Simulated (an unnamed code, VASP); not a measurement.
# Hf2ScN3: VASP beside the unnamed code

One calculation is typed for both programs; each brings its own data sets. How far apart do they land? The cell is generated by rule, not measured, and may not be a known phase. The cell is taken from a series of runs on this material, whose earlier steps may have relaxed, scaled, displaced or heated it; both programs get it as it stands.

Method: plane waves, with VASP 6.6.1 beside it; PBEsol, in the unnamed code.

The structure was built from a prototype and need not be the compound's stable phase.

### Step 1. Starting point

Symmetry: I4/mmm, No. 139, tetragonal system. Conventional cell: a = 3.174 Å, b = 3.174 Å, c = 13.438 Å, α = 90.00°, β = 90.00°, γ = 90.00°. Nearest to Hf lie 6 N at 2.20 to 2.27 Å. Nearest to N lie 2 Hf at 2.20 Å and 4 Sc at 2.24 Å. N has 5 Hf at 2.24 to 2.27 Å and 1 Sc at 2.25 Å nearest. Nearest to Sc lie 6 N at 2.24 to 2.25 Å. Farther neighbours and most contacts between anions are not listed.

### Step 2. VASP: relaxation of cell and atoms, PBEsol

The relaxed volume is the usual yardstick between codes: in a stiff, nearly cubic crystal its relative difference is about their pressure difference at one cell divided by the bulk modulus.

Lines of VASP's logs that name or quote its potential files are left out.

The input, INCAR:

```
SYSTEM = Hf2ScN3
PREC = Accurate
ENCUT = 600
EDIFF = 1E-07
NELM = 120
ISMEAR = 1
SIGMA = 0.2
LREAL = .FALSE.
ALGO = Normal
GGA = PS
NBANDS = 29
LASPH = .TRUE.
LORBIT = 11
LWAVE = .FALSE.
LCHARG = .FALSE.
ISIF = 3
IBRION = 2
NSW = 80
EDIFFG = -0.005
GGA_COMPAT = .FALSE.
NELMIN = 4
KPAR = 2
```

The input, POSCAR:

```
Hf2ScN3
1.0
    2.2444340000      2.2444340000      0.0000000000
   -2.2444340000      2.2444340000      0.0000000000
    2.2444340000      0.0000000000      6.7188740000
Hf N Sc
2 3 1
Direct
    0.3365128592      0.6634871408      0.3269742817
    0.6634871408      0.3365128592      0.6730257183
    0.5000000000      0.5000000000      0.0000000000
    0.8327727980      0.1672272021      0.3344544041
    0.1672272021      0.8327727980      0.6655455959
    0.0000000000      0.0000000000      0.0000000000
```

The input, KPOINTS:

```
Automatic mesh
0
Gamma
12 12 12
0 0 0
```

Potentials, in the order of the species: Hf_pv, N and Sc_sv (PBE family, release 64).

Launch:

```bash
$ mpirun -np 2 vasp_std
```

Numbers of over 12 decimals in the logs are rounded to 6 here.

Log:

```text
[banner, memory and clock lines left out]
running    2 mpi-ranks, on    1 nodes
 distrk:  each k-point on    1 cores,    2 groups
 distr:  one band on    1 cores,    1 groups

 POSCAR found type information on POSCAR HfN Sc
 POSCAR found :  3 types and       6 ions
|                                                                             |
|               ----> ADVICE to this user running VASP <----                  |
|                                                                             |
|     You enforced a specific xc type in the INCAR file but a different       |
|     [... a line on the potential file left out ...]
|     I HOPE YOU KNOW WHAT YOU ARE DOING!                                     |
|                                                                             |

 LDA part: xc-table for (Slater+PW92), standard interpolation
 POSCAR, INCAR and KPOINTS ok, starting setup
 FFT: planning ... GRIDC
 FFT: planning ... GRID_SOFT
 FFT: planning ... GRID
 WAVECAR not read
 entering main loop
       N       E                     dE             d eps       ncg     rms          rms(c)
DAV:   1     0.475763452232E+03    0.47576E+03   -0.24951E+04  9510   0.187E+03
DAV:   2    -0.587678259305E+01   -0.48164E+03   -0.46821E+03  9707   0.544E+02
DAV:   3    -0.725995601756E+02   -0.66723E+02   -0.63902E+02 14083   0.150E+02
DAV:   4    -0.753160407005E+02   -0.27165E+01   -0.26862E+01 14538   0.349E+01
DAV:   5    -0.753569184918E+02   -0.40878E-01   -0.39711E-01 12733   0.358E+00    0.757E+01
DAV:   6    -0.659908917719E+02    0.93660E+01   -0.57700E+01 13986   0.443E+01    0.594E+01
DAV:   7    -0.658056046209E+02    0.18529E+00   -0.50725E+00 14196   0.153E+01    0.307E+01
DAV:   8    -0.657183484140E+02    0.87256E-01   -0.94428E-01 14516   0.985E+00    0.753E+00
DAV:   9    -0.656771646592E+02    0.41184E-01   -0.25731E-01 14684   0.495E+00    0.249E+00
DAV:  10    -0.656737142103E+02    0.34504E-02   -0.17127E-02 13235   0.922E-01    0.912E-01
DAV:  11    -0.656736163218E+02    0.97888E-04   -0.26941E-03 13076   0.305E-01    0.313E-01
DAV:  12    -0.656735697638E+02    0.46558E-04   -0.33103E-04 13469   0.151E-01    0.115E-01
DAV:  13    -0.656735675054E+02    0.22584E-05   -0.24146E-05 13774   0.392E-02    0.538E-02
DAV:  14    -0.656735679158E+02   -0.41036E-06   -0.54122E-06 12923   0.120E-02    0.164E-02
DAV:  15    -0.656735678632E+02    0.52571E-07   -0.97691E-07 11347   0.669E-03
   1 F= -.65673568E+02 E0= -.65673406E+02  d E =-.656736E+02
[...]
2 F= -.65671649E+02 E0= -.65671493E+02  d E =0.191846E-02
[...]
3 F= -.65674939E+02 E0= -.65674780E+02  d E =-.137143E-02
[...]
4 F= -.65675205E+02 E0= -.65675042E+02  d E =-.265229E-03
[...]
5 F= -.65675283E+02 E0= -.65675118E+02  d E =-.343859E-03
[...]
6 F= -.65675313E+02 E0= -.65675146E+02  d E =-.299403E-04
 trial-energy change:   -0.000030  1 .order   -0.000030   -0.000045   -0.000015
 step:   1.5408(harm=  1.5408)  dis= 0.00150  next Energy=   -65.675317 (dE=-0.336E-04)
 bond charge predicted
       N       E                     dE             d eps       ncg     rms          rms(c)
DAV:   1    -0.656753077656E+02    0.53700E-05   -0.22766E-03  9559   0.289E-01    0.392E-02
DAV:   2    -0.656753167432E+02   -0.89776E-05   -0.94726E-05 14046   0.722E-02    0.129E-02
DAV:   3    -0.656753167098E+02    0.33423E-07   -0.31349E-06 13433   0.133E-02    0.866E-03
DAV:   4    -0.656753167030E+02    0.68521E-08   -0.44148E-07 11596   0.490E-03
   7 F= -.65675317E+02 E0= -.65675148E+02  d E =-.335497E-04
 curvature:  -0.86 expect dE=-0.343E-05 dE for cont linesearch -0.115E-11
 trial: gam= 0.09639 g(F)=  0.319E-07 g(S)=  0.397E-05 ort =-0.806E-08 (trialstep = 0.114E+01)
 search vector abs. value=  0.445E-05
 reached required accuracy - stopping structural energy minimisation
```

OUTCAR, selected parts (step 2):

```text
ion  position               nearest neighbor table
   1  0.337  0.663  0.327-   3 2.20   4 2.24   4 2.24   4 2.24   4 2.24   5 2.27   6 3.14   6 3.14
                             6 3.14   6 3.14   2 3.23   2 3.23   2 3.23   2 3.23
   2  0.663  0.337  0.673-   3 2.20   5 2.24   5 2.24   5 2.24   5 2.24   4 2.27   6 3.14   6 3.14
                             6 3.14   6 3.14   1 3.23   1 3.23   1 3.23   1 3.23
   3  0.500  0.500  0.000-   1 2.20   2 2.20   6 2.24   6 2.24   6 2.24   6 2.24
   4  0.833  0.167  0.334-   1 2.24   1 2.24   1 2.24   1 2.24   6 2.25   2 2.27
   5  0.167  0.833  0.666-   2 2.24   2 2.24   2 2.24   2 2.24   6 2.25   1 2.27
   6  0.000  0.000  0.000-   3 2.24   3 2.24   3 2.24   3 2.24   5 2.25   4 2.25   2 3.14   1 3.14
                             2 3.14   1 3.14   2 3.14   1 3.14   2 3.14   1 3.14

  LATTYP: Found a body centered tetragonal cell.
 ALAT       =     3.1741090027
 C/A-ratio  =     4.2335496320

 Subroutine GETGRP returns: Found 16 space group operations
 (whereof 16 operations were pure point group operations)

The static configuration has the point symmetry D_4h.

 Found    163 irreducible k-points:

   k-points           NKPTS =    163   k-points in BZ     NKDIM =    163   number of bands    NBANDS=     29

   dimension x,y,z NGX =    28 NGY =   28 NGZ =   60
   dimension x,y,z NGXF=    56 NGYF=   56 NGZF=  120

   ENCUT  =  600.0 eV  44.10 Ry    6.64 a.u.   6.34  6.34 14.15*2*pi/ulx,y,z

   NELECT =      46.0000    total number of electrons

 k-points in reciprocal lattice and weights: Automatic mesh
   0.00000000  0.00000000  0.00000000       0.001
   0.08333333  0.00000000 -0.00000000       0.005
   0.16666667  0.00000000 -0.00000000       0.005
   0.25000000  0.00000000 -0.00000000       0.005
   0.33333333  0.00000000  0.00000000       0.005
   0.41666667  0.00000000  0.00000000       0.005
   0.50000000  0.00000000 -0.00000000       0.002
   0.08333333  0.08333333  0.00000000       0.002
   0.16666667  0.08333333 -0.00000000       0.009
[...]
-0.08333333  0.08333333  0.41666667       0.002
   0.00000000  0.00000000  0.50000000       0.001

 average (electrostatic) potential at core
       1 -34.5822       2 -34.5822       3 -61.1894       4 -61.6748       5 -61.6748
       6 -42.6328

 E-fermi :   7.9044

 k-point     1 :       0.0000    0.0000    0.0000
  band No.  band energies     occupation
    ...
     20       4.9142      2.00000
     21       5.4721      2.00000
     22       5.5121      2.00000
     23       5.5121      2.00000
     24       5.7000      2.00000
     25       8.1637     -0.06947
     26       8.1637     -0.06947
     27       8.3387     -0.00883
     28      10.1289     -0.00000
     29      10.1661     -0.00000

 k-point     2 :       0.0833    0.0000   -0.0000
  band No.  band energies     occupation
    ...
     20       5.0581      2.00000
     21       5.2284      2.00000
     22       5.2868      2.00000
     23       5.5835      2.00000
     24       6.2422      2.00000
     25       8.2412     -0.03847
     26       8.2433     -0.03755
     27       8.5940     -0.00001
     28      10.3569     -0.00000
     29      10.5639     -0.00000

 k-point     3 :       0.1667    0.0000   -0.0000
  band No.  band energies     occupation
    ...
     20       4.1643      2.00000
     21       4.6719      2.00000
     22       4.8544      2.00000
     23       6.5331      2.00000
     24       7.1694      2.00000
     25       8.4356     -0.00112
     26       8.4819     -0.00035
     27       9.1783     -0.00000
     28      10.7229     -0.00000
     29      11.4756     -0.00000

  Total       -0.0047213     -0.0047213      0.0212016      0.0000000     -0.0000000     -0.0000000
  in kB       -0.1122401     -0.1122401      0.5040286      0.0000000     -0.0000000     -0.0000000
  external PRESSURE =       0.0931828 kB  Pullay stress =       0.0000000 kB

  energy-cutoff  :      600.00
  volume of cell :       67.39
      direct lattice vectors                 reciprocal lattice vectors
     2.240904218  2.240904218 -0.000000000     0.223124217  0.223124217 -0.074511426
    -2.240904218  2.240904218  0.000000000    -0.223124217  0.223124217  0.074511426
     2.240904218 -0.000000000  6.710380210     0.000000000 -0.000000000  0.149022852

 POSITION                                       TOTAL-FORCE (eV/Angst)
 -----------------------------------------------------------------------------------
      0.00000      2.24090      2.19343         0.000000      0.000000     -0.000453
      2.24090      2.24090      4.51695        -0.000000      0.000000      0.000453
      0.00000      2.24090      0.00000         0.000000      0.000000      0.000000
      2.24090      2.24090      2.25193        -0.000000     -0.000000     -0.000355
      0.00000      2.24090      4.45845         0.000000     -0.000000      0.000355
     -0.00000      0.00000      0.00000         0.000000      0.000000      0.000000
 -----------------------------------------------------------------------------------
    total drift:                                0.000000     -0.000000      0.000000

  FREE ENERGIE OF THE ION-ELECTRON SYSTEM (eV)
  ---------------------------------------------------
  free  energy   TOTEN  =       -65.6753167030 eV

  energy  without entropy=      -65.6748120906  energy(sigma->0) =      -65.67514850

 reached required accuracy - stopping structural energy minimisation

 total charge
# of ion       s       p       d       tot
------------------------------------------
    1        0.306   6.625   1.758   8.690
    2        0.306   6.625   1.758   8.690
    3        1.233   2.476   0.000   3.710
    4        1.227   2.492   0.000   3.719
    5        1.227   2.492   0.000   3.719
    6        2.203   6.259   1.283   9.745
--------------------------------------------------
tot          6.504  26.970   4.799  38.274

[... 3 further parts left out ...]
```

CONTCAR:

```
Hf2ScN3
   1.00000000000000
     2.2409042177772838    2.2409042177772838   -0.0000000000000000
    -2.2409042177772838    2.2409042177772838    0.0000000000000000
     2.2409042177772838   -0.0000000000000000    6.7103802100456642
  Hf              N               Sc
     2     3     1
Direct
     0.3365645731444542    0.6634354268555458    0.3268708538110863
     0.6634354268555458    0.3365645731444542    0.6731291461889137
     0.5000000000000000    0.5000000000000000    0.0000000000000000
     0.8322052614285448    0.1677947386714571    0.3355894772429123
     0.1677947386714571    0.8322052614285448    0.6644105227570877
     0.0000000000000000    0.0000000000000000    0.0000000000000000
```

The run keeps the 16 symmetry operations of its start, so it cannot find a distortion of lower symmetry.

(Continued in part 2 of 2.)

[Lines on the potential files, build, host, timing and source positions are cut from VASP's logs without a mark.]

[Logs are printed without paths, hosts, clocks, repeated set-up lines and the standing remarks that a program may print on its own settings, such as how far it seeks lower states.]

[Hosts, paths, dates, database ids (printed as entryN), source tags and the programs' standing remarks are cut or masked in the printed files.]

[VASP runs that did not converge can be left out without a line of their own.]
